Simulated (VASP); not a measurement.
# ZnAs2C (P3m1) in VASP: a series of runs

One crystal, ZnAs2C, is run at these levels: PBE, r2SCAN; tasks: single point.

Everything below comes from runs of VASP 6.6.1. Logs are shortened: lines on timing, memory, paths and dates and some standing lists are left out, and cuts for length are marked.

### 1 The crystal as given

Symmetry: P3m1, No. 156, trigonal system. The conventional cell has a = 3.592 Å, b = 3.592 Å, c = 6.181 Å, α = 90.00°, β = 90.00°, γ = 120.00°. Zn (site symmetry 3m) is surrounded by 4 As at 2.34 to 2.42 Å. C (site symmetry 3m) has 4 As at 1.96 to 2.19 Å as nearest neighbours. Around As (site symmetry 3m) lie 3 C at 2.19 Å and 1 Zn at 2.42 Å. Around As (site symmetry 3m) lie 1 C at 1.96 Å.

The cell was built by a generator and needn't be a form met in nature.

### 2 Single point, PBE

INCAR reads:

```
PREC = Accurate
ENCUT = 520
EDIFF = 1E-6
ISMEAR = -1
SIGMA = 0.02
LREAL = F
LASPH = T
NELM = 100
ALGO = Normal
ISIF = 2
LWAVE = F
LCHARG = F
GGA = PE
NBANDS = 21
```

KPOINTS reads:

```
regular mesh
0
Gamma
  12 12 4
```

POSCAR reads:

```
ZnAs2C
1.0
    3.5922618386      0.0000000000      0.0000000000
   -1.7961309193      3.1109900093      0.0000000000
    0.0000000000      0.0000000000      6.1809852877
Zn C As
1 1 2
Direct
    0.3333333333      0.6666666667      0.0066982408
    0.6666666667      0.3333333333      0.5142215090
    0.3333333333      0.6666666667      0.3980888490
    0.6666666667      0.3333333333      0.8309914013
```

Potentials or basis: VASP PAW PBE potentials, release 64 (Zn, C, As).

Launch:

```bash
> cat potpaw_PBE.64/Zn/POTCAR potpaw_PBE.64/C/POTCAR potpaw_PBE.64/As/POTCAR > POTCAR
> mpirun -np 1 vasp_std > vasp.out
```

OUTCAR:

```text
PREC = Accurate
   ENCUT = 520
   EDIFF = 1E-6
   ISMEAR = -1
   LREAL = F
   LASPH = T
   NELM = 100
   ISIF = 2
   GGA = PE

 ion  position               nearest neighbor table
   1  0.333  0.667  0.007-   4 2.34   4 2.34   4 2.34   3 2.42
   2  0.667  0.333  0.514-   4 1.96   3 2.19   3 2.19   3 2.19
   3  0.333  0.667  0.398-   2 2.19   2 2.19   2 2.19   1 2.42
   4  0.667  0.333  0.831-   2 1.96   1 2.34   1 2.34   1 2.34

  LATTYP: Found a hexagonal cell.
 ALAT       =     3.5922618386
 C/A-ratio  =     1.7206388525

  Lattice vectors:

 A1 = (   3.5922618386,   0.0000000000,   0.0000000000)
 A2 = (  -1.7961309193,   3.1109900093,   0.0000000000)
 A3 = (   0.0000000000,   0.0000000000,   6.1809852877)

Analysis of symmetry for initial positions (statically):
=====================================================================
 Subroutine PRICEL returns:
 Original cell was already a primitive cell.

 Routine SETGRP: Setting up the symmetry group for a
 hexagonal supercell.

 Subroutine GETGRP returns: Found  6 space group operations
 (whereof  6 operations were pure point group operations)
 out of a pool of 24 trial point group operations.

The static configuration has the point symmetry C_3v.

Analysis of symmetry for dynamics (positions and initial velocities):
=====================================================================
 Subroutine PRICEL returns:
 Original cell was already a primitive cell.

 Routine SETGRP: Setting up the symmetry group for a
 hexagonal supercell.

 Subroutine GETGRP returns: Found  6 space group operations
 (whereof  6 operations were pure point group operations)
 out of a pool of 24 trial point group operations.

The dynamic configuration has the point symmetry C_3v.

 Subroutine INISYM returns: Found  6 space group operations
 (whereof  6 operations are pure point group operations),
 and found     1 'primitive' translations

----------------------------------------------------------------------------------------

                                     Primitive cell

  volume of cell :      69.0755

  direct lattice vectors                    reciprocal lattice vectors
     3.592261839  0.000000000  0.000000000     0.278376144  0.160720542  0.000000000
    -1.796130919  3.110990009  0.000000000     0.000000000  0.321441084  0.000000000
     0.000000000  0.000000000  6.180985288     0.000000000  0.000000000  0.161786504

  length of vectors
     3.592261839  3.592261839  6.180985288     0.321441084  0.321441084  0.161786504

  position of ions in fractional coordinates (direct lattice)
     0.333333333  0.666666667  0.006698241
     0.666666667  0.333333333  0.514221509
     0.333333333  0.666666667  0.398088849
     0.666666667  0.333333333  0.830991401

  ion indices of the primitive-cell ions
   primitive index   ion index
                 1           1
                 2           2
                 3           3
                 4           4

----------------------------------------------------------------------------------------

 KPOINTS: regular mesh

Automatic generation of k-mesh.
 Grid dimensions read from file:
 generate k-points for:   12   12    4

 Generating k-lattice:

  Cartesian coordinates                     Fractional coordinates (reciprocal lattice)
     0.023198012  0.013393378  0.000000000     0.083333333  0.000000000  0.000000000
     0.000000000  0.026786757  0.000000000     0.000000000  0.083333333  0.000000000
     0.000000000  0.000000000  0.040446626     0.000000000  0.000000000  0.250000000

  Length of vectors
     0.026786757  0.026786757  0.040446626

  Shift w.r.t. Gamma in fractional coordinates (k-lattice)
     0.000000000  0.000000000  0.000000000

 Subroutine IBZKPT returns following result:
 ===========================================

 Found     69 irreducible k-points:

 Following reciprocal coordinates:
            Coordinates               Weight
  0.000000  0.000000  0.000000      1.000000
  0.083333 -0.000000  0.000000      6.000000
  0.166667  0.000000  0.000000      6.000000
  0.250000  0.000000  0.000000      6.000000
  0.333333  0.000000  0.000000      6.000000
  0.416667  0.000000  0.000000      6.000000
[... 16 lines left out ...]
  0.166667  0.000000  0.250000      6.000000
  0.000000  0.166667  0.250000      6.000000
 [... further k-points ...]
   k-points           NKPTS =     69   k-points in BZ     NKDIM =     69   number of bands    NBANDS=     21
   number of dos      NEDOS =    301   number of ions     NIONS =      4
   total plane-waves  NPLWV =  37632
   dimension x,y,z NGX =    28 NGY =   28 NGZ =   48
   dimension x,y,z NGXF=    56 NGYF=   56 NGZF=   96
   ions per type =               1   1   2
   NGX,Y,Z   is equivalent  to a cutoff of  12.96, 12.96, 12.91 a.u.
   NGXF,Y,Z  is equivalent  to a cutoff of  25.92, 25.92, 25.82 a.u.
 SYSTEM =  unknown system
   PREC   = accura    normal or accurate (medium, high low for compatibility)
   ISTART =      0    job   : 0-new  1-cont  2-samecut
   ICHARG =      2    charge: 1-file 2-atom 10-const
   ISPIN  =      1    spin polarized calculation?
   LNONCOLLINEAR =      F non collinear calculations
   LSORBIT =      F    spin-orbit coupling
   LASPH  =      T    aspherical Exc in radial PAW
   ENCUT  =  520.0 eV  38.22 Ry    6.18 a.u.   6.68  6.68 11.49*2*pi/ulx,y,z
   NELM   =    100;   NELMIN=  2; NELMDL= -5     # of ELM steps
   EDIFF  = 0.1E-05   stopping-criterion for ELM
   LREAL  =      F    real-space projection
   EDIFFG = 0.1E-04   stopping-criterion for IOM
   NSW    =      0    number of steps for IOM
   IBRION =     -1    ionic relax: 0-MD 1-quasi-New 2-CG
   NFREE  =      0    steps in history (QN), initial steepest desc. (CG)
   ISIF   =      2    stress and relaxation
   ISYM   =      2    0-nonsym 1-usesym 2-fastsym
   POTIM  = 0.5000    time-step for ionic-motion
   TEBEG  =    0.0;   TEEND  =   0.0 temperature during run
   PSTRESS=    0.0 pullay stress
   NELECT =      26.0000    total number of electrons
   NUPDOWN=      -1.0000    fix difference up-down
   EMIN   =  10.00;   EMAX   =-10.00  energy-range for DOS
   EFERMI =   0.00;   METHOD = LEGACY
   ISMEAR =    -1;   SIGMA  =   0.02  broadening in eV -4-tet -1-fermi 0-gaus
   EFERMI_NEDOS =   21; number of points for ismear=-14 and -15
   IALGO  =     38    algorithm
   IMIX   =      4    mixing-type and parameters
     AMIX     =   0.40;   BMIX     =  1.00
     AMIX_MAG =   1.60;   BMIX_MAG =  1.00
  volume/ion in A,a.u.               =      17.27       116.54
  Fermi-wavevector in a.u.,A,eV,Ry     =   1.182019  2.233692 19.009642  1.397169
  Thomas-Fermi vector in A             =   2.318281
   LORBIT       =      0    0 simple, 1 ext, 2 COOP (PROOUT), +10 PAW based schemes
   GGA     = PE    functional components
[... 5 lines left out ...]
 non-spin polarized calculation
  energy-cutoff  :      520.00
  volume of cell :       69.08
 maximum number of plane-waves:      1883
 NGX is ok and might be reduce to    28
   NGX = 13   NGY = 13   NGZ = 23

 number of electron      25.9999999 magnetization

 Free energy of the ion-electron system (eV)
  ---------------------------------------------------
  ext. energy  EPLUGINS =         0.00000000
  ---------------------------------------------------
  free energy    TOTEN  =       -16.75130522 eV

  energy without entropy =      -16.74835335  energy(sigma->0) =      -16.74982929

 E-fermi :   4.5809     XC(G=0): -10.1749

 val. band max:        4.5713921403   @ k =   0.2500   0.0000   0.0000
 cond. band min:       4.5937984003   @ k =  -0.0833   0.5000   0.2500
 fundamental gap:      0.0224062600
 Fermi energy:         4.5808596142

 k-point     1 :       0.0000    0.0000    0.0000
  band No.  band energies     occupation
      1     -10.8621      2.00000
      2      -7.5930      2.00000
      3      -4.2895      2.00000
      4      -3.1993      2.00000
      5      -3.1993      2.00000
      6      -3.1093      2.00000
[... 13 lines left out ...]
     20      11.9189      0.00000
     21      12.3483      0.00000

 k-point     2 :       0.0833   -0.0000    0.0000
  band No.  band energies     occupation
      1     -10.7811      2.00000
      2      -7.5299      2.00000
      3      -4.2673      2.00000
      4      -3.1995      2.00000
      5      -3.1902      2.00000
      6      -3.1053      2.00000
[... 13 lines left out ...]
     20      12.1809      0.00000
     21      12.7280      0.00000

 k-point     3 :       0.1667    0.0000    0.0000
  band No.  band energies     occupation
      1     -10.5423      2.00000
      2      -7.3536      2.00000
      3      -4.2497      2.00000
      4      -3.1940      2.00000
      5      -3.1672      2.00000
      6      -3.0916      2.00000
[... 13 lines left out ...]
     20      12.0148      0.00000
     21      12.6284      0.00000

 k-point     4 :       0.2500    0.0000    0.0000
  band No.  band energies     occupation
      1     -10.1599      2.00000
      2      -7.1113      2.00000
      3      -4.3893      2.00000
      4      -3.1870      2.00000
      5      -3.1421      2.00000
      6      -3.0424      2.00000
[... 13 lines left out ...]
     20      12.3186      0.00000
     21      12.8673      0.00000

 k-point     5 :       0.3333    0.0000    0.0000
  band No.  band energies     occupation
      1      -9.6695      2.00000
      2      -6.9114      2.00000
      3      -4.7759      2.00000
      4      -3.1969      2.00000
      5      -3.1258      2.00000
      6      -2.9579      2.00000
[... 13 lines left out ...]
     20      12.2703      0.00000
     21      13.2239      0.00000
[... 382 lines left out ...]
     20      11.8674      0.00000
     21      12.9823      0.00000

 k-point    22 :       0.0000    0.0833    0.2500
  band No.  band energies     occupation
      1     -10.7147      2.00000
      2      -7.8476      2.00000
      3      -3.9441      2.00000
      4      -3.2016      2.00000
      5      -3.1910      2.00000
      6      -2.9396      2.00000
[... 13 lines left out ...]
     20      11.7596      0.00000
     21      13.0519      0.00000

 k-point    23 :       0.1667    0.0000    0.2500
  band No.  band energies     occupation
      1     -10.4777      2.00000
      2      -7.6553      2.00000
      3      -3.9735      2.00000
      4      -3.1972      2.00000
      5      -3.1701      2.00000
      6      -2.9550      2.00000
[... 13 lines left out ...]
     20      12.2942      0.00000
     21      12.5391      0.00000

 k-point    24 :       0.0000    0.1667    0.2500
  band No.  band energies     occupation
      1     -10.4776      2.00000
      2      -7.6556      2.00000
      3      -3.9700      2.00000
      4      -3.1994      2.00000
      5      -3.1685      2.00000
      6      -2.9678      2.00000
[... 13 lines left out ...]
     20      12.2854      0.00000
     21      13.0090      0.00000

 [... further k-points ...]

------------------------ aborting loop because EDIFF is reached ----------------------------------------

  FORCE on cell =-STRESS in cart. coord.  units (eV):
  Direction    XX          YY          ZZ          XY          YZ          ZX
  --------------------------------------------------------------------------------------
  -------------------------------------------------------------------------------------
  Total        1.1522700      1.1522700      1.6961167      0.0000000     -0.0000000      0.0000000
  in kB       26.7264045     26.7264045     39.3406934      0.0000000     -0.0000000      0.0000000
  external PRESSURE =      30.9311675 kB  Pullay stress =       0.0000000 kB

 VOLUME and BASIS-vectors are now :
 -----------------------------------------------------------------------------
  energy-cutoff  :      520.00
  volume of cell :       69.08
      direct lattice vectors                 reciprocal lattice vectors
     3.592261839  0.000000000  0.000000000     0.278376144  0.160720542  0.000000000
    -1.796130919  3.110990009  0.000000000     0.000000000  0.321441084  0.000000000
     0.000000000  0.000000000  6.180985288     0.000000000  0.000000000  0.161786504

 POSITION                                       TOTAL-FORCE (eV/Angst)
 -----------------------------------------------------------------------------------
     -0.00000      2.07399      0.04140         0.000000     -0.000000      0.198908
      1.79613      1.03700      3.17840        -0.000000      0.000000     -0.221351
     -0.00000      2.07399      2.46058        -0.000000      0.000000      0.145601
      1.79613      1.03700      5.13635        -0.000000      0.000000     -0.123158
 -----------------------------------------------------------------------------------
    total drift:                               -0.000003      0.000002      0.000225

  FREE ENERGIE OF THE ION-ELECTRON SYSTEM (eV)
  ---------------------------------------------------
  free  energy   TOTEN  =       -16.7513052233 eV

  energy  without entropy=      -16.7483533493  energy(sigma->0) =      -16.74982929
```

Run time: 50 s. Hardware: 1 thread of Intel Xeon Platinum 8488C (Sapphire Rapids), shared host; peak memory 0.24 GiB.

Results:

| Quantity | Value |
| --- | --- |
| Free energy | -16.7513 eV |
| Pressure | 3.1 GPa |
| Largest force | 0.221 eV/Å |
| Band gap on the k mesh | none (metal or under the smearing width) |

Forces on the atoms (eV/Å):
```
Zn   0.000  0.000  0.199
C    0.000  0.000 -0.221
As   0.000  0.000  0.146
As   0.000  0.000 -0.123
```

Stress tensor (GPa, compression positive):
```
2.67 0.00 0.00
0.00 2.67 0.00
0.00 0.00 3.93
```

[end of part 1 of 2]
